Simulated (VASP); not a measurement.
# LaIn (Pm-3m) in VASP: a series of runs

LaIn is run at these levels: PBEsol; tasks: single point.

Everything below comes from runs of VASP 6.6.1. Logs are shortened: lines on timing, memory, paths and dates and some standing lists are left out, and cuts for length are marked.

### Step 1. The cell of the first run

Symmetry: Pm-3m, No. 221, cubic system. Conventional cell: a = 3.841 Å, b = 3.841 Å, c = 3.841 Å, α = 90.00°, β = 90.00°, γ = 90.00°. Within 4.4 Å of La (site symmetry m-3m) lie 8 In at 3.33 Å and 6 La at 3.84 Å. Within 4.4 Å of In (site symmetry m-3m) lie 8 La at 3.33 Å and 6 In at 3.84 Å.

### Step 2. Single point, PBEsol (28.33 Å³/atom)

File INCAR:

```
ALGO = Normal
EDIFF = 1E-6
ENCUT = 520
GGA = PS
ISIF = 2
ISMEAR = 0
LASPH = T
LCHARG = T
LELF = T
LREAL = F
LVHAR = T
LWAVE = F
NBANDS = 19
NELM = 60
PREC = Accurate
SIGMA = 0.05
```

File KPOINTS:

```
k-points
0
Gamma
  8 8 8
```

File POSCAR:

```
LaIn
1.0
    3.8407345077      0.0000000000      0.0000000000
    0.0000000000      3.8407345077      0.0000000000
    0.0000000000      0.0000000000      3.8407345077
La In
1 1
Direct
    0.0000000000      0.0000000000      0.0000000000
    0.5000000000      0.5000000000      0.5000000000
```

Potentials or basis: VASP PAW PBE potentials, release 64 (La, In_d).

Started as:

```
$ cat potpaw_PBE.64/La/POTCAR potpaw_PBE.64/In_d/POTCAR > POTCAR
$ mpirun -np 1 vasp_std > vasp.out
```

OUTCAR:

```text
EDIFF = 1E-6
   ENCUT = 520
   GGA = PS
   ISIF = 2
   ISMEAR = 0
   LASPH = T
   LREAL = F
   NELM = 60
   PREC = Accurate

 ion  position               nearest neighbor table
   1  0.000  0.000  0.000-   2 3.33   2 3.33   2 3.33   2 3.33   2 3.33   2 3.33   2 3.33   2 3.33

   2  0.500  0.500  0.500-   1 3.33   1 3.33   1 3.33   1 3.33   1 3.33   1 3.33   1 3.33   1 3.33

  LATTYP: Found a simple cubic cell.
 ALAT       =     3.8407345077

  Lattice vectors:

 A1 = (   3.8407345077,   0.0000000000,   0.0000000000)
 A2 = (   0.0000000000,   3.8407345077,   0.0000000000)
 A3 = (   0.0000000000,   0.0000000000,   3.8407345077)

Analysis of symmetry for initial positions (statically):
=====================================================================
 Subroutine PRICEL returns:
 Original cell was already a primitive cell.

 Routine SETGRP: Setting up the symmetry group for a
 simple cubic supercell.

 Subroutine GETGRP returns: Found 48 space group operations
 (whereof 48 operations were pure point group operations)
 out of a pool of 48 trial point group operations.

The static configuration has the point symmetry O_h .

Analysis of symmetry for dynamics (positions and initial velocities):
=====================================================================
 Subroutine PRICEL returns:
 Original cell was already a primitive cell.

 Routine SETGRP: Setting up the symmetry group for a
 simple cubic supercell.

 Subroutine GETGRP returns: Found 48 space group operations
 (whereof 48 operations were pure point group operations)
 out of a pool of 48 trial point group operations.

The dynamic configuration has the point symmetry O_h .

 Subroutine INISYM returns: Found 48 space group operations
 (whereof 48 operations are pure point group operations),
 and found     1 'primitive' translations

----------------------------------------------------------------------------------------

                                     Primitive cell

  volume of cell :      56.6556

  direct lattice vectors                    reciprocal lattice vectors
     3.840734508  0.000000000  0.000000000     0.260366864  0.000000000  0.000000000
     0.000000000  3.840734508  0.000000000     0.000000000  0.260366864  0.000000000
     0.000000000  0.000000000  3.840734508     0.000000000  0.000000000  0.260366864

  length of vectors
     3.840734508  3.840734508  3.840734508     0.260366864  0.260366864  0.260366864

  position of ions in fractional coordinates (direct lattice)
     0.000000000  0.000000000  0.000000000
     0.500000000  0.500000000  0.500000000

  ion indices of the primitive-cell ions
   primitive index   ion index
                 1           1
                 2           2

----------------------------------------------------------------------------------------

 KPOINTS: k-points

Automatic generation of k-mesh.
 Grid dimensions read from file:
 generate k-points for:    8    8    8

 Generating k-lattice:

  Cartesian coordinates                     Fractional coordinates (reciprocal lattice)
     0.032545858  0.000000000  0.000000000     0.125000000  0.000000000  0.000000000
     0.000000000  0.032545858  0.000000000     0.000000000  0.125000000  0.000000000
     0.000000000  0.000000000  0.032545858     0.000000000  0.000000000  0.125000000

  Length of vectors
     0.032545858  0.032545858  0.032545858

  Shift w.r.t. Gamma in fractional coordinates (k-lattice)
     0.000000000  0.000000000  0.000000000

 Subroutine IBZKPT returns following result:
 ===========================================

 Found     35 irreducible k-points:

 Following reciprocal coordinates:
            Coordinates               Weight
  0.000000  0.000000  0.000000      1.000000
  0.125000  0.000000  0.000000      6.000000
  0.250000  0.000000  0.000000      6.000000
  0.375000  0.000000  0.000000      6.000000
  0.500000  0.000000  0.000000      3.000000
  0.125000  0.125000  0.000000     12.000000
[... 16 lines left out ...]
  0.375000  0.375000  0.125000     24.000000
  0.500000  0.375000  0.125000     24.000000
 [... further k-points ...]
   k-points           NKPTS =     35   k-points in BZ     NKDIM =     35   number of bands    NBANDS=     19
   number of dos      NEDOS =    301   number of ions     NIONS =      2
   total plane-waves  NPLWV =  27000
   dimension x,y,z NGX =    30 NGY =   30 NGZ =   30
   dimension x,y,z NGXF=    60 NGYF=   60 NGZF=   60
   ions per type =               1   1
   NGX,Y,Z   is equivalent  to a cutoff of  12.99, 12.99, 12.99 a.u.
   NGXF,Y,Z  is equivalent  to a cutoff of  25.97, 25.97, 25.97 a.u.
 SYSTEM =  unknown system
   PREC   = accura    normal or accurate (medium, high low for compatibility)
   ISTART =      0    job   : 0-new  1-cont  2-samecut
   ICHARG =      2    charge: 1-file 2-atom 10-const
   ISPIN  =      1    spin polarized calculation?
   LNONCOLLINEAR =      F non collinear calculations
   LSORBIT =      F    spin-orbit coupling
   LASPH  =      T    aspherical Exc in radial PAW
   ENCUT  =  520.0 eV  38.22 Ry    6.18 a.u.   7.14  7.14  7.14*2*pi/ulx,y,z
   NELM   =     60;   NELMIN=  2; NELMDL= -5     # of ELM steps
   EDIFF  = 0.1E-05   stopping-criterion for ELM
   LREAL  =      F    real-space projection
   EDIFFG = 0.1E-04   stopping-criterion for IOM
   NSW    =      0    number of steps for IOM
   IBRION =     -1    ionic relax: 0-MD 1-quasi-New 2-CG
   NFREE  =      0    steps in history (QN), initial steepest desc. (CG)
   ISIF   =      2    stress and relaxation
   ISYM   =      2    0-nonsym 1-usesym 2-fastsym
   POTIM  = 0.5000    time-step for ionic-motion
   TEBEG  =    0.0;   TEEND  =   0.0 temperature during run
   PSTRESS=    0.0 pullay stress
   NELECT =      24.0000    total number of electrons
   NUPDOWN=      -1.0000    fix difference up-down
   EMIN   =  10.00;   EMAX   =-10.00  energy-range for DOS
   EFERMI =   0.00;   METHOD = LEGACY
   ISMEAR =     0;   SIGMA  =   0.05  broadening in eV -4-tet -1-fermi 0-gaus
   EFERMI_NEDOS =   21; number of points for ismear=-14 and -15
   IALGO  =     38    algorithm
   IMIX   =      4    mixing-type and parameters
     AMIX     =   0.40;   BMIX     =  1.00
     AMIX_MAG =   1.60;   BMIX_MAG =  1.00
  volume/ion in A,a.u.               =      28.33       191.17
  Fermi-wavevector in a.u.,A,eV,Ry     =   1.229507  2.323431 20.567752  1.511687
  Thomas-Fermi vector in A             =   2.364391
   LORBIT       =      0    0 simple, 1 ext, 2 COOP (PROOUT), +10 PAW based schemes
   GGA     = PS    functional components
   LHFCALC =     F    Hartree Fock is set to
   AEXX    =    0.0000 exact exchange contribution
   IVDW    =     0    specifies the selected vdW correction
   LEPSILON=     F    determine dielectric tensor
   LRPA    =     F    only Hartree local field effects (RPA)
 non-spin polarized calculation
 Gauss-broadening in eV      SIGMA  =   0.05
  energy-cutoff  :      520.00
  volume of cell :       56.66
 maximum number of plane-waves:      1568
 NGX is ok and might be reduce to    30
   NGX = 15   NGY = 15   NGZ = 15

 number of electron      23.9999986 magnetization

 Free energy of the ion-electron system (eV)
  ---------------------------------------------------
  ext. energy  EPLUGINS =         0.00000000
  ---------------------------------------------------
  free energy    TOTEN  =        -9.37857850 eV

  energy without entropy =       -9.37688747  energy(sigma->0) =       -9.37773299

 E-fermi :   8.5869     XC(G=0): -10.4753

 val. band max:        8.5306602858   @ k =   0.5000   0.2500   0.0000
 cond. band min:       8.5890238758   @ k =   0.3750   0.1250   0.0000
 fundamental gap:      0.0583635899
 Fermi energy:         8.5869043914

 k-point     1 :       0.0000    0.0000    0.0000
  band No.  band energies     occupation
      1     -24.0571      2.00000
      2      -7.5193      2.00000
      3      -7.5193      2.00000
      4      -7.5193      2.00000
      5      -5.5114      2.00000
      6      -5.5114      2.00000
[... 11 lines left out ...]
     18      10.6670      0.00000
     19      10.9005      0.00000

 k-point     2 :       0.1250    0.0000    0.0000
  band No.  band energies     occupation
      1     -24.0491      2.00000
      2      -7.6418      2.00000
      3      -7.5196      2.00000
      4      -7.5196      2.00000
      5      -5.5096      2.00000
      6      -5.4889      2.00000
[... 11 lines left out ...]
     18      10.6732      0.00000
     19      10.8938      0.00000

 k-point     3 :       0.2500    0.0000    0.0000
  band No.  band energies     occupation
      1     -24.0298      2.00000
      2      -7.9192      2.00000
      3      -7.5204      2.00000
      4      -7.5204      2.00000
      5      -5.5051      2.00000
      6      -5.4461      2.00000
[... 11 lines left out ...]
     18      10.6986      0.00000
     19      10.8780      0.00000

 k-point     4 :       0.3750    0.0000    0.0000
  band No.  band energies     occupation
      1     -24.0104      2.00000
      2      -8.1755      2.00000
      3      -7.5214      2.00000
      4      -7.5214      2.00000
      5      -5.5006      2.00000
      6      -5.4439      2.00000
[... 11 lines left out ...]
     18      10.7301      0.00000
     19      10.8629      0.00000

 k-point     5 :       0.5000    0.0000    0.0000
  band No.  band energies     occupation
      1     -24.0022      2.00000
      2      -8.2765      2.00000
      3      -7.5218      2.00000
      4      -7.5218      2.00000
      5      -5.4987      2.00000
      6      -5.4430      2.00000
[... 11 lines left out ...]
     18      10.7433      0.00000
     19      10.8564      0.00000

 k-point     6 :       0.1250    0.1250    0.0000
  band No.  band energies     occupation
      1     -24.0413      2.00000
      2      -7.6584      2.00000
      3      -7.6152      2.00000
      4      -7.5169      2.00000
      5      -5.4989      2.00000
      6      -5.4779      2.00000
[... 11 lines left out ...]
     18      10.6898      0.00000
     19      10.8867      0.00000

 k-point     7 :       0.2500    0.1250    0.0000
  band No.  band energies     occupation
      1     -24.0222      2.00000
      2      -7.9072      2.00000
      3      -7.6223      2.00000
      4      -7.5106      2.00000
      5      -5.4931      2.00000
      6      -5.4564      2.00000
[... 11 lines left out ...]
     18      10.7066      0.00000
     19      10.8721      0.00000

 k-point     8 :       0.3750    0.1250    0.0000
  band No.  band energies     occupation
      1     -24.0029      2.00000
      2      -8.1540      2.00000
      3      -7.6137      2.00000
      4      -7.5046      2.00000
      5      -5.4894      2.00000
      6      -5.4524      2.00000
[... 256 lines left out ...]
 k-point    20 :       0.2500    0.2500    0.1250
  band No.  band energies     occupation
      1     -23.9961      2.00000
      2      -7.8867      2.00000
      3      -7.8289      2.00000
      4      -7.5910      2.00000
      5      -5.4639      2.00000
      6      -5.4578      2.00000
[... 11 lines left out ...]
     18      10.8351      0.00000
     19      10.8389      0.00000

 k-point    21 :       0.3750    0.2500    0.1250
  band No.  band energies     occupation
      1     -23.9775      2.00000
      2      -8.0886      2.00000
      3      -7.8243      2.00000
      4      -7.5652      2.00000
      5      -5.4804      2.00000
      6      -5.4587      2.00000
[... 11 lines left out ...]
     18      10.8366      0.00000
     19      10.9393      0.00000

 k-point    22 :       0.5000    0.2500    0.1250
  band No.  band energies     occupation
      1     -23.9697      2.00000
      2      -8.1786      2.00000
      3      -7.8133      2.00000
      4      -7.5535      2.00000
      5      -5.4895      2.00000
      6      -5.4620      2.00000
[... 11 lines left out ...]
     18      10.8403      0.00000
     19      11.0103      0.00000

 k-point    23 :       0.3750    0.3750    0.1250
  band No.  band energies     occupation
      1     -23.9593      2.00000
      2      -8.0533      2.00000
      3      -8.0258      2.00000
      4      -7.5311      2.00000
      5      -5.4967      2.00000
      6      -5.4645      2.00000
[... 11 lines left out ...]
     18      10.8968      0.00000
     19      11.0028      0.00000

 k-point    24 :       0.5000    0.3750    0.1250
  band No.  band energies     occupation
      1     -23.9518      2.00000
      2      -8.1256      2.00000
      3      -8.0198      2.00000
      4      -7.5164      2.00000
      5      -5.5002      2.00000
      6      -5.4668      2.00000
[... 11 lines left out ...]
     18      10.9037      0.00000
     19      11.0169      0.00000

 [... further k-points ...]

------------------------ aborting loop because EDIFF is reached ----------------------------------------

  FORCE on cell =-STRESS in cart. coord.  units (eV):
  Direction    XX          YY          ZZ          XY          YZ          ZX
  --------------------------------------------------------------------------------------
  -------------------------------------------------------------------------------------
  Total        0.8543140      0.8543140      0.8543140      0.0000000      0.0000000      0.0000000
  in kB       24.1593509     24.1593509     24.1593509      0.0000000      0.0000000      0.0000000
  external PRESSURE =      24.1593509 kB  Pullay stress =       0.0000000 kB

 VOLUME and BASIS-vectors are now :
 -----------------------------------------------------------------------------
  energy-cutoff  :      520.00
  volume of cell :       56.66
      direct lattice vectors                 reciprocal lattice vectors
     3.840734508  0.000000000  0.000000000     0.260366864  0.000000000  0.000000000
     0.000000000  3.840734508  0.000000000     0.000000000  0.260366864  0.000000000
     0.000000000  0.000000000  3.840734508     0.000000000  0.000000000  0.260366864

 POSITION                                       TOTAL-FORCE (eV/Angst)
 -----------------------------------------------------------------------------------
      0.00000      0.00000      0.00000         0.000000      0.000000      0.000000
      1.92037      1.92037      1.92037         0.000000      0.000000      0.000000
 -----------------------------------------------------------------------------------
    total drift:                                0.000000      0.000000      0.000000

  FREE ENERGIE OF THE ION-ELECTRON SYSTEM (eV)
  ---------------------------------------------------
  free  energy   TOTEN  =        -9.3785785017 eV

  energy  without entropy=       -9.3768874696  energy(sigma->0) =       -9.37773299
```

Wall time 23 s (1 thread of Intel Xeon 6975P-C (Granite Rapids), shared host); peak memory 0.21 GiB.

Results:

- Free energy: -9.3786 eV
- Pressure: 2.4 GPa
- Band gap on the k mesh: zero (bands 12 and 13 overlap by 2.82 eV)

Caveat: the PAW data sets were made with another functional, which shifts forces and pressure a little; spin-orbit coupling is left out, which moves the levels of the heavy elements.

### Step 3. Single point, PBEsol

This run uses another cell than the first one, of 28.91 Å³/atom.

File INCAR:

```
PREC     = Accurate       # precision mode
ENCUT    = 520            # plane-wave cutoff, eV
EDIFF    = 1E-6           # SCF threshold, eV
ISMEAR   = 0              # smearing method
SIGMA    = 0.05           # smearing width, eV
LREAL    = F              # projectors in reciprocal space
LASPH    = T              # aspherical terms in the spheres
NELM     = 100            # most SCF steps
ALGO     = Normal         # electronic algorithm
ISIF     = 2              # what is computed and relaxed
LWAVE    = F              # write WAVECAR
LCHARG   = F              # write CHGCAR
GGA      = PS             # functional
NBANDS   = 19             # bands
```

File KPOINTS:

```
Automatic mesh
0
Gamma
  8 8 8
```

File POSCAR:

```
LaIn
1.0
    3.8668681359      0.0000000000      0.0000000000
    0.0000000000      3.8668681359      0.0000000000
    0.0000000000      0.0000000000      3.8668681359
La In
1 1
Direct
    0.0000000000      0.0000000000      0.0000000000
    0.5000000000      0.5000000000      0.5000000000
```

Potentials or basis: VASP PAW PBE potentials, release 64 (La, In_d).

Started as:

```
$ cat potpaw_PBE.64/La/POTCAR potpaw_PBE.64/In_d/POTCAR > POTCAR
$ mpirun -np 1 vasp_std > vasp.out
```

It took 21 s on 1 thread of Intel Xeon 6975P-C (Granite Rapids), shared host; peak memory 0.2 GiB.

Results (log left out):

```
Free energy            : -9.3918 eV
Pressure               : 1.1 GPa
Band gap on the k mesh : zero (bands 12 and 13 overlap by 2.77 eV)
```

Levels at points of the mesh, in eV from the Fermi level:
```tsv
k point	band 10	band 11	band 12	band 13	band 14	band 15
(0.00, 0.00, 0.00)	-7.10	-0.48	-0.48	1.65	1.65	1.65
(0.50, 0.00, 0.00)	-4.72	-3.16	0.02	0.60	0.60	1.71
(0.50, 0.50, 0.00)	-5.28	-0.37	-0.37	0.09	1.71	1.97
(0.50, 0.50, 0.50)	-3.00	-2.56	-2.56	-2.56	2.04	2.04
```

Caveat: the PAW data sets were made with another functional, which shifts forces and pressure a little; spin-orbit coupling is left out, which moves the levels of the heavy elements.

### Step 4. Single point, PBEsol (28.92 Å³/atom)

This run uses another cell than the first one, of 28.92 Å³/atom.

File INCAR:

```
SYSTEM = LaIn
PREC     = Accurate       ! precision mode
ENCUT    = 520            ! plane-wave cutoff, eV
EDIFF    = 1E-6           ! SCF threshold, eV
ISMEAR   = 0              ! smearing method
SIGMA    = 0.05           ! smearing width, eV
LREAL    = .FALSE.        ! projectors in reciprocal space
LASPH    = .TRUE.         ! aspherical terms in the spheres
NELM     = 100            ! most SCF steps
ALGO     = Normal         ! electronic algorithm
ISIF     = 2              ! what is computed and relaxed
LWAVE    = .FALSE.        ! write WAVECAR
LCHARG   = .TRUE.         ! write CHGCAR
GGA      = PS             ! functional
LELF     = .TRUE.         ! ELF
LVHAR    = .TRUE.       
NBANDS   = 19             ! bands
```

File KPOINTS:

```
regular mesh
0
G
  8 8 8
  0 0 0
```

File POSCAR:

```
LaIn
1.0
    3.8672231690      0.0000000000      0.0000000000
    0.0000000000      3.8672231690      0.0000000000
    0.0000000000      0.0000000000      3.8672231690
La In
1 1
Direct
    0.0000000000      0.0000000000      0.0000000000
    0.5000000000      0.5000000000      0.5000000000
```

Started as:

```
$ cat potpaw_PBE.64/La/POTCAR potpaw_PBE.64/In_d/POTCAR > POTCAR
$ mpirun -np 1 vasp_std > vasp.out
```

It took 20 s on 1 thread of Intel Xeon 6975P-C (Granite Rapids), shared host; peak memory 0.2 GiB.

It converged, with:

```yaml
Free_energy: -9.3919 eV
Pressure: 1.1 GPa
Band_gap_on_the_k_mesh: zero (bands 12 and 13 overlap by 2.77 eV)
```

Levels at points of the mesh, in eV from the Fermi level:
| k point | band 8 | band 9 | band 10 | band 11 | band 12 | band 13 | band 14 | band 15 | band 16 | band 17 |
| --- | --- | --- | --- | --- | --- | --- | --- | --- | --- | --- |
| (0.00, 0.00, 0.00) | -14.04 | -14.04 | -7.10 | -0.48 | -0.48 | 1.65 | 1.65 | 1.65 | 2.01 | 2.01 |
| (0.50, 0.00, 0.00) | -13.97 | -13.96 | -4.72 | -3.16 | 0.02 | 0.60 | 0.60 | 1.70 | 1.94 | 2.08 |
| (0.50, 0.50, 0.00) | -14.04 | -13.93 | -5.28 | -0.37 | -0.37 | 0.09 | 1.71 | 1.97 | 1.97 | 2.35 |
| (0.50, 0.50, 0.50) | -13.93 | -13.93 | -3.00 | -2.56 | -2.56 | -2.56 | 2.04 | 2.04 | 2.04 | 2.30 |

Caveat: the PAW data sets were made with another functional, which shifts forces and pressure a little; spin-orbit coupling is left out, which moves the levels of the heavy elements.

The gap in the log of VASP goes by the Fermi energy; the results here count the filled bands.